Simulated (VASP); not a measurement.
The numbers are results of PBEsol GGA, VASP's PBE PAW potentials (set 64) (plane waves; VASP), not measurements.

The input files of a VASP run:

File KPOINTS:
```
Automatic
0
Gamma
 6 6 3
```

### INCAR
```
LCHARG=T
ENCUT=400
GGA=PS   # PBEsol
NELM=100   # most electronic steps
EDIFF=1E-7   # SCF stop (eV)
LEFG=T
ISMEAR=-5   # tetrahedra, Bloechl
ISIF=2   # forces and stress, cell fixed
LASPH=T   # aspherical one-centre terms
NEDOS=601   # DOS grid
LWAVE=F
PREC=Accurate
LORBIT=11
LREAL=F
LMAXMIX=4   # l cut-off of mixed one-centre charges
SYSTEM=SnS
ALGO=Normal   # blocked Davidson
```

### POSCAR
```
SnS
1
    3.9886828946    -0.0000000000     0.0000000000
   -0.0000000000     4.2291058475     0.0000000000
    0.0000000000     0.0000000000    11.1217843389
Sn S
4 4
Direct
  0.2500000000   0.3867806098   0.6185021893
  0.2500000000   0.1132193902   0.1185021893
  0.7500000000   0.6132193902   0.3814978107
  0.7500000000   0.8867806098   0.8814978107
  0.2500000000   0.0264228328   0.3527664284
  0.2500000000   0.4735771672   0.8527664284
  0.7500000000   0.9735771672   0.6472335716
  0.7500000000   0.5264228328   0.1472335716
```

POTCAR, in this order: Sn_d S (PBE.64 set). Program: vasp_std.

Output

### OUTCAR
```
 ion  position               nearest neighbor table
   1  0.250  0.387  0.619-   6 2.63   7 2.67   7 2.67   7 3.20   7 3.20   3 3.44   3 3.44
   2  0.250  0.113  0.119-   5 2.63   8 2.67   8 2.67   8 3.20   8 3.20   4 3.44   4 3.44
   3  0.750  0.613  0.381-   8 2.63   5 2.67   5 2.67   5 3.20   5 3.20   1 3.44   1 3.44
   4  0.750  0.887  0.881-   7 2.63   6 2.67   6 2.67   6 3.20   6 3.20   2 3.44   2 3.44
   5  0.250  0.026  0.353-   2 2.63   3 2.67   3 2.67   3 3.20   3 3.20
   6  0.250  0.474  0.853-   1 2.63   4 2.67   4 2.67   4 3.20   4 3.20
   7  0.750  0.974  0.647-   4 2.63   1 2.67   1 2.67   1 3.20   1 3.20
   8  0.750  0.526  0.147-   3 2.63   2 2.67   2 2.67   2 3.20   2 3.20
  LATTYP: Found a simple orthorhombic cell.
 ALAT       =     3.9886828946
 B/A-ratio  =     1.0602762765
 C/A-ratio  =     2.7883350552
 Subroutine PRICEL returns:
 Original cell was already a primitive cell.
 Subroutine GETGRP returns: Found  8 space group operations
The static configuration has the point symmetry S_2 .
 The point group associated with its full space group is D_2h.
The dynamic configuration has the point symmetry S_2 .
 Subroutine INISYM returns: Found  8 space group operations
 Subroutine IBZKPT returns following result:
 Found     32 irreducible k-points:

 Following reciprocal coordinates:
            Coordinates               Weight
  0.000000  0.000000  0.000000      1.000000
  0.166667  0.000000  0.000000      2.000000
  0.333333  0.000000  0.000000      2.000000
  0.500000  0.000000  0.000000      1.000000
  0.000000  0.166667  0.000000      2.000000
  0.166667  0.166667  0.000000      4.000000
  0.333333  0.166667  0.000000      4.000000
  0.500000  0.166667  0.000000      2.000000
  0.000000  0.333333  0.000000      2.000000
  0.166667  0.333333  0.000000      4.000000
  0.333333  0.333333  0.000000      4.000000
  0.500000  0.333333  0.000000      2.000000
  0.000000  0.500000  0.000000      1.000000
  0.166667  0.500000  0.000000      2.000000
  0.333333  0.500000  0.000000      2.000000
  0.500000  0.500000  0.000000      1.000000
  0.000000  0.000000  0.333333      2.000000
  0.166667  0.000000  0.333333      4.000000
  0.333333  0.000000  0.333333      4.000000
  0.500000  0.000000  0.333333      2.000000
  0.000000  0.166667  0.333333      4.000000
  0.166667  0.166667  0.333333      8.000000
  0.333333  0.166667  0.333333      8.000000
  0.500000  0.166667  0.333333      4.000000
  0.000000  0.333333  0.333333      4.000000
  0.166667  0.333333  0.333333      8.000000
  0.333333  0.333333  0.333333      8.000000
  0.500000  0.333333  0.333333      4.000000
  0.000000  0.500000  0.333333      2.000000
  0.166667  0.500000  0.333333      4.000000
  0.333333  0.500000  0.333333      4.000000
  0.500000  0.500000  0.333333      2.000000
   k-points           NKPTS =     32   k-points in BZ     NKDIM =     32   number of bands    NBANDS=     48
   number of dos      NEDOS =    601   number of ions     NIONS =      8
   total plane-waves  NPLWV =  62720
   dimension x,y,z NGX =    28 NGY =   28 NGZ =   80
   dimension x,y,z NGXF=    56 NGYF=   56 NGZF=  160
   ions per type =               4   4
   PREC   = accura    normal or accurate (medium, high low for compatibility)
   ISTART =      0    job   : 0-new  1-cont  2-samecut
   ICHARG =      2    charge: 1-file 2-atom 10-const
   ISPIN  =      1    spin polarized calculation?
   LNONCOLLINEAR =      F non collinear calculations
   LSORBIT =      F    spin-orbit coupling
   INIWAV =      1    electr: 0-lowe 1-rand  2-diag
   ENCUT  =  400.0 eV  29.40 Ry    5.42 a.u.   6.50  6.90 18.14*2*pi/ulx,y,z
   NELM   =    100;   NELMIN=  2; NELMDL= -5     # of ELM steps
   EDIFF  = 0.1E-06   stopping-criterion for ELM
   LREAL  =      F    real-space projection
   NLSPLINE    = F    spline interpolate recip. space projectors
...
```

OSZICAR:
```
       N       E                     dE             d eps       ncg     rms          rms(c)
DAV:   1     0.827428775938E+03    0.82743E+03   -0.32163E+04  3296   0.194E+03
DAV:   2     0.105739985547E+03   -0.72169E+03   -0.69947E+03  3080   0.578E+02
DAV:   3    -0.302999245023E+02   -0.13604E+03   -0.13055E+03  3760   0.202E+02
DAV:   4    -0.391258994017E+02   -0.88260E+01   -0.87210E+01  3640   0.533E+01
DAV:   5    -0.394555643500E+02   -0.32966E+00   -0.32921E+00  3784   0.108E+01    0.117E+01
DAV:   6    -0.384098658927E+02    0.10457E+01   -0.23603E+00  4320   0.807E+00    0.765E+00
DAV:   7    -0.383975138668E+02    0.12352E-01   -0.84488E-01  4144   0.356E+00    0.198E+00
DAV:   8    -0.383822342844E+02    0.15280E-01   -0.11336E-01  4184   0.205E+00    0.479E-01
DAV:   9    -0.383823441146E+02   -0.10983E-03   -0.11401E-02  3688   0.584E-01    0.123E-01
DAV:  10    -0.383823982730E+02   -0.54158E-04   -0.84961E-04  4216   0.154E-01    0.800E-02
DAV:  11    -0.383824298098E+02   -0.31537E-04   -0.20373E-04  4264   0.784E-02    0.259E-02
DAV:  12    -0.383824242722E+02    0.55376E-05   -0.36645E-05  4080   0.330E-02    0.857E-03
DAV:  13    -0.383824252059E+02   -0.93375E-06   -0.33937E-06  3592   0.865E-03    0.333E-03
DAV:  14    -0.383824252063E+02   -0.43292E-09   -0.30672E-07  2848   0.354E-03
   1 F= -.38382425E+02 E0= -.38382425E+02  d E =0.000000E+00
```

### OUTCAR
```
------------------------ aborting loop because EDIFF is reached ----------------------------------------
  FORCE on cell =-STRESS in cart. coord.  units (eV):
  Direction    XX          YY          ZZ          XY          YZ          ZX
  --------------------------------------------------------------------------------------
  Total       -0.0470671      0.1478873     -0.1238380     -0.0000000      0.0000000      0.0000000
  in kB       -0.4019528      1.2629579     -1.0575766     -0.0000000      0.0000000      0.0000000
  external PRESSURE =      -0.0655238 kB  Pullay stress =       0.0000000 kB
  volume of cell :      187.61
      direct lattice vectors                 reciprocal lattice vectors
     3.988682895  0.000000000  0.000000000     0.250709326  0.000000000  0.000000000
     0.000000000  4.229105847  0.000000000     0.000000000  0.236456602  0.000000000
     0.000000000  0.000000000 11.121784339     0.000000000  0.000000000  0.089913630
  FREE ENERGIE OF THE ION-ELECTRON SYSTEM (eV)
  ---------------------------------------------------
  free  energy   TOTEN  =       -38.3824252063 eV

  energy  without entropy=      -38.3824252063  energy(sigma->0) =      -38.38242521

 total charge

# of ion       s       p       d       tot
------------------------------------------
    1        1.337   0.755  10.014  12.106
    2        1.337   0.755  10.014  12.106
    3        1.337   0.755  10.014  12.106
    4        1.337   0.755  10.014  12.106
    5        1.350   2.318   0.000   3.667
    6        1.350   2.318   0.000   3.667
    7        1.350   2.318   0.000   3.667
    8        1.350   2.318   0.000   3.667
--------------------------------------------------
tot         10.747  12.292  40.054  63.093

 Electric field gradients after diagonalization (V/A^2)
 (convention: |V_zz| > |V_xx| > |V_yy|)
----------------------------------------------------------------------
 ion       V_xx      V_yy      V_zz     asymmetry (V_yy - V_xx)/ V_zz
----------------------------------------------------------------------
   1      68.789    32.676  -101.465       0.356
   2      68.789    32.676  -101.465       0.356
   3      68.789    32.676  -101.465       0.356
   4      68.789    32.676  -101.465       0.356
   5      15.507    12.464   -27.971       0.109
   6      15.507    12.464   -27.971       0.109
   7      15.507    12.464   -27.971       0.109
   8      15.507    12.464   -27.971       0.109
```
(Selected blocks of OUTCAR.)

The compound is SnS in the sg62 structure. It was relaxed first.
